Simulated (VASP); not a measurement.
All values below come from PBE GGA, VASP's PBE PAW potentials (set 64) (plane waves; VASP).

VASP input:

File POSCAR:
```
In31P31
1
   11.9995217332     0.0000000000     0.0000000000
    0.0000000000    11.9995217332    -0.0000000000
   -0.0000000000    -0.0000000000    11.9995217332
In P
31 31
Direct
  0.5000000000   0.0000000000   0.0000000000
  0.7500000000   0.2500000000   0.0000000000
  0.7500000000   0.0000000000   0.2500000000
  0.0000000000   0.0000000000   0.0000000000
  0.2500000000   0.2500000000   0.0000000000
  0.5000000000   0.5000000000   0.0000000000
  0.7500000000   0.7500000000   0.0000000000
  0.2500000000   0.0000000000   0.2500000000
  0.5000000000   0.2500000000   0.2500000000
  0.7500000000   0.5000000000   0.2500000000
  0.5000000000   0.0000000000   0.5000000000
  0.7500000000   0.2500000000   0.5000000000
  0.7500000000   0.0000000000   0.7500000000
  0.0000000000   0.5000000000   0.0000000000
  0.2500000000   0.7500000000   0.0000000000
  0.0000000000   0.2500000000   0.2500000000
  0.2500000000   0.5000000000   0.2500000000
  0.5000000000   0.7500000000   0.2500000000
  0.0000000000   0.0000000000   0.5000000000
  0.2500000000   0.2500000000   0.5000000000
  0.7500000000   0.7500000000   0.5000000000
  0.2500000000   0.0000000000   0.7500000000
  0.5000000000   0.2500000000   0.7500000000
  0.7500000000   0.5000000000   0.7500000000
  0.0000000000   0.7500000000   0.2500000000
  0.0000000000   0.5000000000   0.5000000000
  0.2500000000   0.7500000000   0.5000000000
  0.0000000000   0.2500000000   0.7500000000
  0.2500000000   0.5000000000   0.7500000000
  0.5000000000   0.7500000000   0.7500000000
  0.0000000000   0.7500000000   0.7500000000
  0.6250000000   0.1250000000   0.1250000000
  0.8750000000   0.3750000000   0.1250000000
  0.8750000000   0.1250000000   0.3750000000
  0.1250000000   0.1250000000   0.1250000000
  0.3750000000   0.3750000000   0.1250000000
  0.6250000000   0.6250000000   0.1250000000
  0.8750000000   0.8750000000   0.1250000000
  0.3750000000   0.1250000000   0.3750000000
  0.8750000000   0.6250000000   0.3750000000
  0.6250000000   0.1250000000   0.6250000000
  0.8750000000   0.3750000000   0.6250000000
  0.8750000000   0.1250000000   0.8750000000
  0.1250000000   0.6250000000   0.1250000000
  0.3750000000   0.8750000000   0.1250000000
  0.1250000000   0.3750000000   0.3750000000
  0.3742530000   0.6264100000   0.3710710000
  0.6250000000   0.8750000000   0.3750000000
  0.1250000000   0.1250000000   0.6250000000
  0.3738170000   0.3762290000   0.6227090000
  0.6237440000   0.6267420000   0.6280050000
  0.8750000000   0.8750000000   0.6250000000
  0.3750000000   0.1250000000   0.8750000000
  0.6250000000   0.3750000000   0.8750000000
  0.8750000000   0.6250000000   0.8750000000
  0.1250000000   0.8750000000   0.3750000000
  0.1250000000   0.6250000000   0.6250000000
  0.3750000000   0.8750000000   0.6250000000
  0.1250000000   0.3750000000   0.8750000000
  0.3750000000   0.6250000000   0.8750000000
  0.6250000000   0.8750000000   0.8750000000
  0.1250000000   0.8750000000   0.8750000000
```

**INCAR**
```
IBRION = 2
NSW = 60   # most ionic steps
NELMIN = 4
SIGMA = 0.05   # width (eV)
LREAL = Auto   # projection in real space or not
NELECT = 249.0
LMAXMIX = 4
ALGO = Fast   # Davidson, then RMM-DIIS
EDIFF = 1E-5   # SCF stop (eV)
MAGMOM = 62*0.0484
PREC = Normal
LASPH = .True.
ISMEAR = 0   # Gaussian
NUPDOWN = 3
SYSTEM = In31P31
ENCUT = 400   # plane-wave cut-off (eV)
LORBIT = 10
LCHARG = .False.
LWAVE = .True.
ISYM = 0
ISIF = 2   # forces and stress, cell fixed
ISPIN = 2
EDIFFG = -0.03   # ionic stop
NELM = 100   # most electronic steps
GGA = PE   # PBE
```

### KPOINTS
```
Automatic mesh
0
Gamma
1 1 1
0 0 0
```

POTCAR, in this order: In P (PBE.64 set). Program: vasp_gam.

Output of the run:

File OSZICAR:
```
...
   8 F= -.24797674E+03 E0= -.24797653E+03  d E =-.417378E-01  mag=     3.0000
       N       E                     dE             d eps       ncg     rms          rms(c)
DAV:   1    -0.247989257083E+03   -0.12512E-01   -0.49536E-01   632   0.111E+00    0.280E-01
RMM:   2    -0.247991880542E+03   -0.26235E-02   -0.28401E-02   632   0.338E-01    0.818E-02
RMM:   3    -0.247992433309E+03   -0.55277E-03   -0.55007E-03   663   0.157E-01    0.817E-02
RMM:   4    -0.247992498037E+03   -0.64728E-04   -0.10650E-03   696   0.679E-02    0.779E-02
RMM:   5    -0.247992438732E+03    0.59305E-04   -0.18275E-04   621   0.302E-02    0.522E-02
RMM:   6    -0.247992426985E+03    0.11747E-04   -0.25959E-04   615   0.235E-02    0.162E-02
RMM:   7    -0.247992424889E+03    0.20955E-05   -0.31623E-05   433   0.119E-02
   9 F= -.24799242E+03 E0= -.24799218E+03  d E =-.156842E-01  mag=     3.0000
       N       E                     dE             d eps       ncg     rms          rms(c)
DAV:   1    -0.247982338760E+03    0.10088E-01   -0.44821E+00   632   0.333E+00    0.893E-01
RMM:   2    -0.248006740263E+03   -0.24402E-01   -0.26316E-01   632   0.102E+00    0.251E-01
RMM:   3    -0.248011906789E+03   -0.51665E-02   -0.51274E-02   667   0.476E-01    0.263E-01
RMM:   4    -0.248012486929E+03   -0.58014E-03   -0.95166E-03   693   0.204E-01    0.259E-01
RMM:   5    -0.248012014289E+03    0.47264E-03   -0.16152E-03   642   0.911E-02    0.187E-01
RMM:   6    -0.248011841663E+03    0.17263E-03   -0.19206E-03   638   0.670E-02    0.593E-02
RMM:   7    -0.248011902932E+03   -0.61269E-04   -0.51581E-04   664   0.386E-02    0.404E-02
RMM:   8    -0.248011850441E+03    0.52491E-04   -0.10821E-04   606   0.188E-02    0.173E-02
RMM:   9    -0.248011852166E+03   -0.17243E-05   -0.14914E-04   612   0.169E-02    0.183E-02
RMM:  10    -0.248011849189E+03    0.29764E-05   -0.16784E-05   399   0.903E-03
  10 F= -.24801185E+03 E0= -.24801141E+03  d E =-.351085E-01  mag=     3.0000
       N       E                     dE             d eps       ncg     rms          rms(c)
DAV:   1    -0.248016403641E+03   -0.45515E-02   -0.91092E-01   656   0.157E+00    0.445E-01
RMM:   2    -0.248021506815E+03   -0.51032E-02   -0.56593E-02   632   0.486E-01    0.108E-01
RMM:   3    -0.248022536816E+03   -0.10300E-02   -0.10699E-02   651   0.228E-01    0.113E-01
RMM:   4    -0.248022671743E+03   -0.13493E-03   -0.21191E-03   694   0.102E-01    0.110E-01
RMM:   5    -0.248022557833E+03    0.11391E-03   -0.40265E-04   636   0.465E-02    0.666E-02
RMM:   6    -0.248022551657E+03    0.61760E-05   -0.49812E-04   636   0.349E-02    0.205E-02
RMM:   7    -0.248022544920E+03    0.67369E-05   -0.56721E-05   521   0.170E-02
  11 F= -.24802254E+03 E0= -.24802203E+03  d E =-.106957E-01  mag=     3.0000
       N       E                     dE             d eps       ncg     rms          rms(c)
DAV:   1    -0.248020213700E+03    0.23380E-02   -0.71106E-01   654   0.138E+00    0.389E-01
RMM:   2    -0.248024273919E+03   -0.40602E-02   -0.44812E-02   632   0.431E-01    0.947E-02
RMM:   3    -0.248025070062E+03   -0.79614E-03   -0.83261E-03   648   0.202E-01    0.101E-01
RMM:   4    -0.248025171597E+03   -0.10154E-03   -0.16535E-03   693   0.910E-02    0.988E-02
RMM:   5    -0.248025080525E+03    0.91072E-04   -0.32680E-04   635   0.418E-02    0.583E-02
RMM:   6    -0.248025079307E+03    0.12182E-05   -0.39896E-04   634   0.313E-02    0.188E-02
RMM:   7    -0.248025072223E+03    0.70839E-05   -0.45730E-05   491   0.152E-02
  12 F= -.24802507E+03 E0= -.24802447E+03  d E =-.132230E-01  mag=     3.0000
       N       E                     dE             d eps       ncg     rms          rms(c)
DAV:   1    -0.248027539689E+03   -0.24604E-02   -0.18104E-01   728   0.745E-01    0.252E-01
RMM:   2    -0.248028623632E+03   -0.10839E-02   -0.13072E-02   632   0.238E-01    0.610E-02
RMM:   3    -0.248028834686E+03   -0.21105E-03   -0.24697E-03   658   0.112E-01    0.530E-02
RMM:   4    -0.248028842551E+03   -0.78653E-05   -0.41329E-04   673   0.488E-02    0.433E-02
RMM:   5    -0.248028826243E+03    0.16308E-04   -0.11887E-04   628   0.241E-02    0.161E-02
RMM:   6    -0.248028830650E+03   -0.44071E-05   -0.43625E-05   492   0.132E-02
  13 F= -.24802883E+03 E0= -.24802808E+03  d E =-.375843E-02  mag=     3.0000
       N       E                     dE             d eps       ncg     rms          rms(c)
DAV:   1    -0.248028882612E+03   -0.56369E-04   -0.41901E-02   736   0.359E-01    0.123E-01
RMM:   2    -0.248029136326E+03   -0.25371E-03   -0.30964E-03   632   0.116E-01    0.305E-02
RMM:   3    -0.248029191803E+03   -0.55477E-04   -0.62482E-04   673   0.549E-02    0.274E-02
RMM:   4    -0.248029192474E+03   -0.67129E-06   -0.90584E-05   613   0.232E-02
  14 F= -.24802919E+03 E0= -.24802836E+03  d E =-.412025E-02  mag=     3.0000
       N       E                     dE             d eps       ncg     rms          rms(c)
DAV:   1    -0.248030856791E+03   -0.16650E-02   -0.10469E-01   632   0.574E-01    0.170E-01
RMM:   2    -0.248031364345E+03   -0.50755E-03   -0.65033E-03   632   0.174E-01    0.460E-02
RMM:   3    -0.248031496747E+03   -0.13240E-03   -0.14680E-03   678   0.839E-02    0.461E-02
RMM:   4    -0.248031500119E+03   -0.33727E-05   -0.20239E-04   653   0.346E-02    0.363E-02
RMM:   5    -0.248031489498E+03    0.10621E-04   -0.80854E-05   627   0.191E-02    0.132E-02
RMM:   6    -0.248031492749E+03   -0.32511E-05   -0.27575E-05   415   0.106E-02
  15 F= -.24803149E+03 E0= -.24803058E+03  d E =-.230028E-02  mag=     3.0000
       N       E                     dE             d eps       ncg     rms          rms(c)
DAV:   1    -0.248031635418E+03   -0.14592E-03   -0.35346E-02   704   0.334E-01    0.101E-01
RMM:   2    -0.248031811059E+03   -0.17564E-03   -0.22903E-03   632   0.102E-01    0.266E-02
RMM:   3    -0.248031862154E+03   -0.51095E-04   -0.54712E-04   691   0.500E-02    0.273E-02
RMM:   4    -0.248031861635E+03    0.51862E-06   -0.63574E-05   575   0.199E-02
  16 F= -.24803186E+03 E0= -.24803091E+03  d E =-.266916E-02  mag=     3.0000
       N       E                     dE             d eps       ncg     rms          rms(c)
DAV:   1    -0.248032628694E+03   -0.76654E-03   -0.12050E-01   632   0.595E-01    0.183E-01
RMM:   2    -0.248033284233E+03   -0.65554E-03   -0.78079E-03   632   0.185E-01    0.426E-02
RMM:   3    -0.248033459362E+03   -0.17513E-03   -0.17721E-03   677   0.891E-02    0.493E-02
RMM:   4    -0.248033470766E+03   -0.11404E-04   -0.26669E-04   691   0.371E-02    0.440E-02
RMM:   5    -0.248033451716E+03    0.19049E-04   -0.63787E-05   587   0.170E-02    0.230E-02
RMM:   6    -0.248033454142E+03   -0.24262E-05   -0.66367E-05   554   0.131E-02
  17 F= -.24803345E+03 E0= -.24803256E+03  d E =-.159251E-02  mag=     3.0000
       N       E                     dE             d eps       ncg     rms          rms(c)
DAV:   1    -0.248033439422E+03    0.12294E-04   -0.31543E-02   696   0.305E-01    0.972E-02
RMM:   2    -0.248033612596E+03   -0.17317E-03   -0.21481E-03   632   0.960E-02    0.227E-02
RMM:   3    -0.248033664652E+03   -0.52056E-04   -0.51760E-04   686   0.470E-02    0.251E-02
RMM:   4    -0.248033666299E+03   -0.16476E-05   -0.64503E-05   568   0.190E-02
  18 F= -.24803367E+03 E0= -.24803280E+03  d E =-.180466E-02  mag=     3.0000
       N       E                     dE             d eps       ncg     rms          rms(c)
DAV:   1    -0.248034075194E+03   -0.41054E-03   -0.12958E-01   632   0.602E-01    0.170E-01
RMM:   2    -0.248034735348E+03   -0.66015E-03   -0.77682E-03   632   0.182E-01    0.436E-02
RMM:   3    -0.248034904047E+03   -0.16870E-03   -0.17240E-03   679   0.873E-02    0.503E-02
RMM:   4    -0.248034916804E+03   -0.12757E-04   -0.26263E-04   678   0.361E-02    0.442E-02
RMM:   5    -0.248034897804E+03    0.19000E-04   -0.65097E-05   572   0.172E-02    0.243E-02
RMM:   6    -0.248034902861E+03   -0.50575E-05   -0.85004E-05   567   0.139E-02
  19 F= -.24803490E+03 E0= -.24803407E+03  d E =-.123656E-02  mag=     3.0000
```

File OUTCAR:
```
------------------------ aborting loop because EDIFF is reached ----------------------------------------
  FORCE on cell =-STRESS in cart. coord.  units (eV):
  Direction    XX          YY          ZZ          XY          YZ          ZX
  --------------------------------------------------------------------------------------
  Total        8.0688021      8.0119997      8.0688711     -3.2428179      3.2106346     -3.1813192
  in kB        7.4821746      7.4295018      7.4822385     -3.0070547      2.9772113     -2.9500272
  external PRESSURE =       7.4646383 kB  Pullay stress =       0.0000000 kB
  volume of cell :     1727.79
      direct lattice vectors                 reciprocal lattice vectors
    11.999521733  0.000000000  0.000000000     0.083336655  0.000000000  0.000000000
     0.000000000 11.999521733  0.000000000     0.000000000  0.083336655  0.000000000
     0.000000000  0.000000000 11.999521733     0.000000000  0.000000000  0.083336655
  FREE ENERGIE OF THE ION-ELECTRON SYSTEM (eV)
  ---------------------------------------------------
  free  energy   TOTEN  =      -248.0349028614 eV

  energy  without entropy=     -248.0332355234  energy(sigma->0) =     -248.03406919

 total charge

# of ion       s       p       d       tot
------------------------------------------
    1        1.183   1.336   0.208   2.727
    2        1.182   1.365   0.216   2.763
    3        1.182   1.365   0.216   2.763
    4        1.183   1.351   0.211   2.745
    5        1.181   1.332   0.207   2.719
    6        1.183   1.366   0.214   2.763
    7        1.181   1.333   0.207   2.721
    8        1.181   1.332   0.207   2.720
    9        1.215   1.134   0.154   2.503
   10        1.215   1.133   0.154   2.501
   11        1.183   1.365   0.214   2.761
   12        1.215   1.133   0.154   2.502
   13        1.181   1.332   0.207   2.719
   14        1.183   1.335   0.208   2.726
   15        1.181   1.359   0.213   2.753
   16        1.182   1.365   0.216   2.763
   17        1.184   1.346   0.210   2.740
   18        1.184   1.347   0.210   2.741
   19        1.183   1.335   0.208   2.726
   20        1.184   1.345   0.210   2.739
   21        1.184   1.345   0.209   2.738
   22        1.181   1.359   0.213   2.753
   23        1.184   1.345   0.209   2.738
   24        1.184   1.345   0.209   2.738
   25        1.181   1.333   0.207   2.720
   26        1.183   1.364   0.214   2.761
   27        1.179   1.355   0.209   2.744
   28        1.181   1.332   0.207   2.720
   29        1.179   1.355   0.209   2.744
   30        1.179   1.356   0.209   2.744
   31        1.181   1.358   0.213   2.751
   32        1.041   1.465   0.000   2.505
   33        1.041   1.464   0.000   2.505
   34        1.041   1.464   0.000   2.505
   35        1.040   1.469   0.000   2.509
   36        1.043   1.455   0.000   2.498
   37        1.043   1.455   0.000   2.498
   38        1.040   1.469   0.000   2.509
   39        1.043   1.455   0.000   2.498
   40        1.043   1.455   0.000   2.498
   41        1.043   1.455   0.000   2.498
   42        1.043   1.454   0.000   2.497
   43        1.040   1.469   0.000   2.509
   44        1.042   1.459   0.000   2.501
   45        1.042   1.459   0.000   2.501
   46        1.042   1.471   0.000   2.513
   47        1.071   1.390   0.000   2.461
   48        1.042   1.471   0.000   2.513
   49        1.042   1.459   0.000   2.501
   50        1.071   1.389   0.000   2.461
   51        1.071   1.390   0.000   2.461
   52        1.042   1.459   0.000   2.501
   53        1.042   1.459   0.000   2.501
   54        1.042   1.471   0.000   2.513
   55        1.042   1.459   0.000   2.501
   56        1.047   1.449   0.000   2.496
   57        1.038   1.472   0.000   2.510
   58        1.038   1.472   0.000   2.510
   59        1.047   1.449   0.000   2.496
   60        1.038   1.472   0.000   2.510
   61        1.047   1.449   0.000   2.496
   62        1.043   1.467   0.000   2.510
--------------------------------------------------
tot         69.125  86.251   6.354 161.729

 magnetization (x)

# of ion       s       p       d       tot
------------------------------------------
    1       -0.002   0.008   0.006   0.013
    2        0.019   0.004   0.002   0.025
    3        0.019   0.004   0.002   0.025
    4        0.016   0.000   0.002   0.018
    5        0.002  -0.001   0.002   0.003
    6        0.023   0.001   0.000   0.024
    7        0.002  -0.001   0.002   0.003
    8        0.002  -0.001   0.002   0.003
    9        0.004   0.025   0.000   0.030
   10        0.004   0.026   0.000   0.030
   11        0.023   0.001   0.000   0.024
   12        0.004   0.025   0.000   0.030
   13        0.002  -0.001   0.002   0.003
   14       -0.002   0.008   0.006   0.013
   15        0.013  -0.001   0.002   0.014
   16        0.019   0.004   0.002   0.025
   17        0.014   0.015   0.009   0.038
   18        0.014   0.015   0.009   0.038
   19       -0.002   0.008   0.006   0.013
...
```
(Selected blocks of OUTCAR.)

CONTCAR:
```
In31P31
   1.00000000000000
    11.9995217331999999    0.0000000000000000    0.0000000000000000
     0.0000000000000000   11.9995217331999999    0.0000000000000000
     0.0000000000000000    0.0000000000000000   11.9995217331999999
  In              P
    31    31
Direct
     0.4992710784567874    0.0010824636944082    0.0009955366168179
     0.7498561295362524    0.2500320308553662    0.9982654338481846
     0.7500023556007213    0.9982663718495522    0.2497993969815813
     0.0004899873574188    0.9994613598020540    0.9992468617645771
     0.2521244438024045    0.2508314399106256    0.0016645685667459
     0.4996591120339521    0.5003324242548494    0.9993683211696056
     0.7491940900146804    0.7479172860064225    0.0016972606590897
     0.2521614889044579    0.0017235968577601    0.2508321280734107
     0.5102012678277074    0.2551444249627765    0.2551452466585845
     0.7448298521902140    0.4898000962691920    0.2551609528716074
     0.4997378973986377    0.9993141816604580    0.5002326158870131
     0.7448285955025372    0.2551761917504833    0.4897599365484693
     0.7491599090814351    0.0017115416747027    0.7478165285302122
     0.9990159050588010    0.5006760084194342    0.0009039467185676
     0.2503007048787667    0.7496446101687377    0.0000700430151197
     0.0017662167158888    0.2498662611765448    0.2496703301018964
     0.2538711669292486    0.5016653535974623    0.2554124734576795
     0.4983324686965724    0.7459554484558801    0.2551058802489905
     0.9989984213245093    0.0011396239158745    0.5004811308028438
     0.2541590619464933    0.2556918958754534    0.5017632419318432
     0.7445568132827264    0.7462367455594904    0.5014514344707607
     0.2503584313346471    0.0005064584845347    0.7496389468403543
     0.4980227591735331    0.2556883586508469    0.7456127268730407
     0.7444400178942912    0.5015258912120962    0.7461183234024635
     0.9982735512247188    0.7479637539148141    0.2507526277823235
     0.0007006546299471    0.5002667299545934    0.5001627701897980
     0.2521333152044506    0.7477444638991160    0.4988162227544824
     0.9983045674670133    0.2508289157633664    0.7478993312958874
     0.2525078467978883    0.4984135405335617    0.7472523899935175
     0.5010301177251506    0.7477327090419471    0.7478866250118480
     0.9996682146613154    0.7496367841457559    0.7495735820391889
     0.6265186279553154    0.1257428061750618    0.1256472119066410
     0.8743638620073004    0.3733799450222089    0.1256076416922086
     0.8743060564791871    0.1257227432901775    0.3732578249030213
     0.1260620487771666    0.1247686587436764    0.1247258602190627
     0.3788861267990947    0.3755987938476397    0.1293171108446135
     0.6244217037950709    0.6211247907472557    0.1291666678081400
     0.8751574391270971    0.8740530792217001    0.1248162830459553
     0.3788604793638584    0.1293222509646948    0.3755925721503319
     0.8707149377737631    0.6211762510101418    0.3754806578945604
     0.6244038119102233    0.1292773541237513    0.6211301131327882
     0.8707317144266268    0.3755399672496268    0.6210737684495438
     0.8749688947731730    0.1249879888901458    0.8739136552763418
     0.1259591213679854    0.6245432898350434    0.1267412701838601
     0.3754144820628295    0.8740476679011605    0.1266460131890808
     0.1256983154086060    0.3750813898828098    0.3751728795311348
     0.3802759261052002    0.6197207260404338    0.3834910572456238
     0.6245698133739205    0.8743157093666895    0.3749850438543464
     0.1259598122638507    0.1269394475041952    0.6242981383228069
     0.3813428411817704    0.3843037048793181    0.6185912751786737
     0.6164634952054661    0.6197688311176310    0.6197222521968074
     0.8732594771163599    0.8741846718076483    0.6243202861037723
     0.3756457085541562    0.1268801133001684    0.8740110113029175
     0.6245102530912359    0.3751884563535149    0.8743301129320862
     0.8731255766754302    0.6244560324755787    0.8740919270437375
     0.1243942860823606    0.8756718750903449    0.3750985920162132
     0.1249012237913812    0.6253293314824498    0.6255932897010330
     0.3744666831436496    0.8751396011492393    0.6255874288069287
     0.1244177458026827    0.3752447297720275    0.8755018567923946
     0.3741538560015230    0.6253504910189271    0.8751027828011272
     0.6247413044443146    0.8756593912480393    0.8757178522954447
     0.1251619324862391    0.8748839481705418    0.8744957480723003
```

The cell is charged, with a uniform compensating background. The supercell is sampled at Γ alone, which is coarse: total energies, pressure and levels can be off, energies of defects by several tenths of an eV.

The cell is a supercell with a defect, built from InP (zinc blende): vac_In-vac_P, charge -1.
